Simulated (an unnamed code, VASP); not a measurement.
## Cross-check of Si2O between VASP and the unnamed code

Aim: how closely do two programs agree when they are given the same cell, functional and k mesh? Of the first pair: The structure shown is frame 50 of the unnamed code's trajectory.

Main program and level: unnamed code; plane waves, with VASP 6.6.1 beside it; PBEsol.

### 1. Set-up

The cell holds 30 atoms: 20 Si and 10 O. Its edges and angles: a = 8.167 Å, b = 8.167 Å, c = 8.167 Å, α = 90.0°, β = 90.0°, γ = 90.0°. Kind glass; density_g_cm3 2.2; melt_temperature_k 3200; route random start, relaxed, short melt, two cooling runs, relaxed.

### 2. The unnamed code: dynamics, PBEsol

The unnamed code runs on its default PAW (the set named soft_2) files.

One frame of this run of dynamics is then solved in both programs, so the motion causes no difference.

input.yaml

```yaml
crystal:
  lattice:
    - [8.1669974226, 0.0, 0.0]
    - [0.0, 8.1669974226, 0.0]
    - [0.0, 0.0, 8.1669974226]
  atoms:
    - { symbol: Si, position: [0.9433369, 0.51077046, 0.85149421] }
    - { symbol: Si, position: [0.18364571, 0.62611174, 0.46807104] }
    - { symbol: Si, position: [0.8612721, 0.1591929, 0.80134763] }
    - { symbol: Si, position: [0.50690233, 0.85509712, 0.33171322] }
    - { symbol: Si, position: [0.34016908, 0.7515123, 0.92839946] }
    - { symbol: Si, position: [0.11938427, 0.70903537, 0.73894415] }
    - { symbol: Si, position: [0.48480351, 0.42783802, 0.43708805] }
    - { symbol: Si, position: [0.9258045, 0.44906271, 0.26529995] }
    - { symbol: Si, position: [0.02131995, 0.26711543, 1.01422292] }
    - { symbol: Si, position: [0.00841656, 0.96209189, 0.63502812] }
    - { symbol: Si, position: [0.77266389, 0.60301941, 0.07587036] }
    - { symbol: Si, position: [0.74691538, -0.12421162, 0.18620111] }
    - { symbol: Si, position: [0.13402404, 0.97234756, 1.01008383] }
    - { symbol: Si, position: [0.73436475, 0.46648282, 0.62123615] }
    - { symbol: Si, position: [0.65393654, 0.9081684, 0.56823417] }
    - { symbol: Si, position: [0.2241677, 0.89900567, 0.36596265] }
    - { symbol: Si, position: [0.48789375, 0.55211429, 0.12928644] }
    - { symbol: Si, position: [0.53016216, 0.16338599, 0.61262037] }
    - { symbol: Si, position: [0.59168416, 0.71909684, 0.77112967] }
    - { symbol: Si, position: [0.75655344, 0.91891446, 0.91115469] }
    - { symbol: O, position: [0.48752776, 0.64304747, 0.32268199] }
    - { symbol: O, position: [0.69577517, 0.271561, 0.7119679] }
    - { symbol: O, position: [0.45984476, 0.37414803, 0.23710293] }
    - { symbol: O, position: [0.32480334, 0.49306174, 0.53866565] }
    - { symbol: O, position: [0.10451907, 0.53563529, 0.30311678] }
    - { symbol: O, position: [0.10800052, -0.05737482, 0.20821557] }
    - { symbol: O, position: [0.8554478, -0.11447218, 0.51597384] }
    - { symbol: O, position: [0.15577781, 0.02402903, 0.5082524] }
    - { symbol: O, position: [-0.03100625, 0.87059682, 0.93495462] }
    - { symbol: O, position: [0.85495925, 0.42852456, 0.45751294] }
kpoints:
  mp_grid: { grid: [1, 1, 1] }
scf:
  occupations: { method: fermi_dirac, width: 0.1 }
  n_extra_bands: 21
hamiltonian:
  xc: pbesol
  pseudopotentials: { kind: paw }
output:
  forces: true
basis:
  ecutwfc: 320
md:
  timestep: 1.5
  n_steps: 150
  ensemble: nvt_langevin
  temperature: 3200
  seed: 0
```

The run is started by

```
$ dft run input.yaml --threads 3 --pin off --max-ram 8192MiB --backend cpu --events-out ev --progress --plain --runs-dir out
```

Numbers of over 12 decimals in the logs are rounded to 6 here.

Output:

```text
Warning: md: disabling space-group detection — thermal motion breaks the input geometry's symmetry, so no spatial operation reduces the k-mesh or symmetrises the density; time reversal is kept, so that k and −k are solved as one point where they differ and the mesh holds both, and exact exchange and, on two spinor components, a DFT+U term hold to it where the run has them: on two components no moment then forms, and  [...]
Warning: basis.ecutwfc = 320 eV is below the records' recommended 420 eV, and the density's cutoff is lower with it unless basis.ecutrho_ratio is high enough to keep the records' density cutoff: compare with a run at a higher cutoff
scf.n_extra_bands = 21 over 70 filled bands (N_el = 140.0): the run solves 91 bands
Engine: dft, x86_64-unknown-linux-gnu
Pseudopotentials: kind: paw
Pseudopotential: Si, paw, valence charge 4, recommended cutoff 420 eV (normal), Si.paw
Pseudopotential: O, paw, valence charge 6, recommended cutoff 420 eV (normal), O.paw
Functional definition: PBEsol
  exchange = pbesol_x
  correlation = pbesol_c
Crystal: 30 atoms, lattice volume = 544.737 Å³
Basis set: ecut = 320 eV, 7075 PW (Γ), exchange–correlation on 96×96×96 points (8 copies of the dense FFT grid, shifted against one another)
Bands: 91, of which v1, the nominal top of the filled ones, is band 70 counted from 1 (69 counted from 0)
Symmetry: 1 space group operations
k-points: 1
Non-local potential: Si, projectors of the file, l = 0: 2, l = 1: 2, l = 2: 2
Non-local potential: O, projectors of the file, l = 0: 2, l = 1: 2, l = 2: 1
PAW form: soft (Blöchl's): semilocal exchange-correlation on the pseudo side does not see the compensation charge
PAW frozen core: Si, regenerated for the run's functional, and the local potential with it (the file was generated under x = pbe(κ = 0.804, μ = 0.219515), c = pbe(β = 0.066725))
PAW frozen core: O, regenerated for the run's functional, and the local potential with it (the file was generated under x = pbe(κ = 0.804, μ = 0.219515), c = pbe(β = 0.066725))
PAW one-centre angular grid: Si, 110 points (default); XC on 64 Gauss nodes
PAW one-centre angular grid: O, 110 points (default); XC on 64 Gauss nodes
Initial density: superposition of atomic densities (neutral atoms: chi_scale 0, normalization atom), corrected by the library's trained network
Initial wavefunctions: pseudopotential atomic-orbital guess
Functional: x = pbesol(κ = 0.804, μ = 0.123457), c = pbesol(β = 0.046)
SCF iter   1: F=—  HF=-18036.192229 eV  |F-HF|=—  |Δ(HF+E_count)|=         —  Δρ=1.54e-2  dr2=1.13e0  ethr=1.77e-3  ⟨swp⟩=8.0  Hψ=491  notcnv=0  defer=1
preconditioner: auto → Resta (q_TF=auto, 2.175 Å⁻¹)  ε∞=5.7  [insulator: Δε(μ)=0.714 eV  Ē_g=8.066 eV  σ=0.100 eV  W_gap=0.95  n_scr=80 (ndim 8)  ℏωp=17.4 eV  f_vac=0.082  D(μ)=1.16/eV (n_scr^D=0)  ε∞_Penn≈5.7]
SCF iter   2: F=—  HF=-18035.953842 eV  |F-HF|=—  |Δ(HF+E_count)|=   2.38e-1  Δρ=5.31e-3  dr2=1.81e-1  ethr=8.07e-4  ⟨swp⟩=2.0  Hψ=188  notcnv=0  defer=3
SCF iter   3: F=—  HF=-18035.928674 eV  |F-HF|=—  |Δ(HF+E_count)|=   2.52e-2  Δρ=2.72e-3  dr2=3.99e-2  ethr=1.29e-4  ⟨swp⟩=2.0  Hψ=116  notcnv=0  defer=3
SCF iter   4: F=—  HF=-18035.923476 eV  |F-HF|=—  |Δ(HF+E_count)|=   5.20e-3  Δρ=8.53e-4  dr2=4.73e-3  ethr=2.85e-5  ⟨swp⟩=2.0  Hψ=133  notcnv=0  defer=3
SCF iter   5: F=—  HF=-18035.923325 eV  |F-HF|=—  |Δ(HF+E_count)|=   1.51e-4  Δρ=3.52e-4  dr2=9.22e-4  ethr=3.38e-6  ⟨swp⟩=2.0  Hψ=154  notcnv=0  defer=3
SCF iter   6: F=—  HF=-18035.923460 eV  |F-HF|=—  |Δ(HF+E_count)|=   1.35e-4  Δρ=1.29e-4  dr2=1.49e-4  ethr=6.59e-7  ⟨swp⟩=2.0  Hψ=127  notcnv=0  defer=3
SCF iter   7: F=—  HF=-18035.923611 eV  |F-HF|=—  |Δ(HF+E_count)|=   1.52e-4  Δρ=8.14e-5  dr2=3.89e-5  ethr=1.07e-7  ⟨swp⟩=2.0  Hψ=158  notcnv=0  defer=3
SCF iter   8: F=—  HF=-18035.923955 eV  |F-HF|=—  |Δ(HF+E_count)|=   3.44e-4  Δρ=3.47e-5  dr2=8.57e-6  ethr=2.78e-8  ⟨swp⟩=2.0  Hψ=158  notcnv=0  defer=3
SCF iter   9: F=—  HF=-18035.923960 eV  |F-HF|=—  |Δ(HF+E_count)|=   4.34e-6  Δρ=1.07e-5  dr2=1.33e-6  ethr=6.12e-9  ⟨swp⟩=2.0  Hψ=156  notcnv=0  defer=3
SCF iter  10: F=—  HF=-18035.923961 eV  |F-HF|=—  |Δ(HF+E_count)|=   1.45e-6  Δρ=7.45e-6  dr2=3.92e-7  ethr=9.52e-10  ⟨swp⟩=2.0  Hψ=160  notcnv=0  defer=3
SCF iter  11: F=—  HF=-18035.923961 eV  |F-HF|=—  |Δ(HF+E_count)|=   2.19e-7  Δρ=3.12e-6  dr2=7.55e-8  ethr=2.80e-10  ⟨swp⟩=2.0  Hψ=158  notcnv=0  defer=3
SCF iter  12: F=-18035.923961 eV  HF=-18035.923961 eV  |F-HF|=1.23e-8  |Δ(HF+E_count)|=   8.18e-8  Δρ=1.30e-6  dr2=1.87e-8  ethr=2.14e-11  ⟨swp⟩=5.0  Hψ=336  notcnv=0
[...]
SCF iter   3: F=—  HF=-18027.272587 eV  |F-HF|=—  |Δ(HF+E_count)|=   2.97e-4  Δρ=8.61e-5  dr2=6.15e-5  ethr=1.13e-6  ⟨swp⟩=2.0  Hψ=151  notcnv=0  defer=2
SCF iter   4: F=—  HF=-18027.272806 eV  |F-HF|=—  |Δ(HF+E_count)|=   2.19e-4  Δρ=2.12e-5  dr2=5.23e-6  ethr=4.39e-8  ⟨swp⟩=2.0  Hψ=126  notcnv=0  defer=2
SCF iter   5: F=—  HF=-18027.272806 eV  |F-HF|=—  |Δ(HF+E_count)|=   5.23e-7  Δρ=8.09e-6  dr2=7.21e-7  ethr=3.74e-9  ⟨swp⟩=2.0  Hψ=145  notcnv=0  defer=2
SCF iter   6: F=—  HF=-18027.272806 eV  |F-HF|=—  |Δ(HF+E_count)|=   7.44e-8  Δρ=2.95e-6  dr2=7.72e-8  ethr=5.15e-10  ⟨swp⟩=2.0  Hψ=145  notcnv=0  defer=2
SCF iter   7: F=-18027.272806 eV  HF=-18027.272806 eV  |F-HF|=8.76e-9  |Δ(HF+E_count)|=   9.88e-9  Δρ=1.15e-6  dr2=1.25e-8  ethr=2.14e-11  ⟨swp⟩=4.0  Hψ=308  notcnv=0
SCF 69 converged in 7 iterations: F = -18027.272806 eV  dr2 = 1.25e-8
md step    68: t =   102.00 fs  T =  1766.7 K  F+E_penalty+E_count = -18027.27280640 eV  E_kin = 6.851005 eV  (7 SCF iters)
[...]
md step    69: t =   103.50 fs  T =  1812.4 K  F+E_penalty+E_count = -18027.08162032 eV  E_kin = 7.028156 eV  (7 SCF iters)
[...]
md step    70: t =   105.00 fs  T =  1708.7 K  F+E_penalty+E_count = -18026.95806972 eV  E_kin = 6.625866 eV  (9 SCF iters)
[...]
md step    71: t =   106.50 fs  T =  1595.4 K  F+E_penalty+E_count = -18026.89518649 eV  E_kin = 6.186825 eV  (7 SCF iters)
[...]
md step    72: t =   108.00 fs  T =  1583.2 K  F+E_penalty+E_count = -18026.92892240 eV  E_kin = 6.139157 eV  (6 SCF iters)
[...]
md step    73: t =   109.50 fs  T =  1664.8 K  F+E_penalty+E_count = -18027.04171565 eV  E_kin = 6.455796 eV  (7 SCF iters)
[...]
md step    74: t =   111.00 fs  T =  1814.2 K  F+E_penalty+E_count
```

It took 2.5 min on 3 threads of Intel Xeon at 2.80GHz (Skylake/Cascade Lake), shared host; peak memory 0.46 GiB.

[end of part 1 of 3]

[Lines on the potential files, build, host, timing and source positions are cut from VASP's logs without a mark.]

[Logs are printed without paths, hosts, clocks, repeated set-up lines and the standing remarks that a program may print on its own settings, such as how far it seeks lower states.]

[Hosts, paths, dates, database ids (printed as entryN), source tags and the programs' standing remarks are cut or masked in the printed files.]

[VASP runs that did not converge can be left out without a line of their own.]
